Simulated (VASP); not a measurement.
Data:

```
SnSe2
1.0
    1.94310    -3.36555     0.00000
    1.94310     3.36555     0.00000
    0.00000     0.00000     6.26280
Sn Se
1 2
Direct
  0.02345   0.03831   0.00000
  0.33333   0.66667   0.25000
  0.66667   0.33333   0.75000
```

Computed with PBE GGA, VASP's PBE PAW potentials (set 64) (plane waves; VASP 6.6.1). Settings: 400 eV cut-off, 5×5×3 Γ-centred mesh, Gaussian smearing of 0.050 eV, potentials Sn_d Se.

Task: The ions are relaxed. Give the cell that the relaxation ends in.

Result: 
```
SnSe2
1.0
    1.94310    -3.36555     0.00000
    1.94310     3.36555     0.00000
    0.00000     0.00000     6.26280
Sn Se
1 2
Cartesian
  0.03989   0.01658   0.00020
  1.98343   1.13884   1.58072
  1.98287  -1.10542   4.68187
```
Space group P-3m1 (164), at a tolerance of 0.03 Å.

Task: How much energy does the relaxation gain?

Result: The energy (σ→0) changes by -15.0 meV/atom, in 10 ionic steps.

The compound is SnSe2 in the 1T layered structure. In the starting cell atoms are displaced from their ideal sites. This run relaxes the ions in a fixed cell.
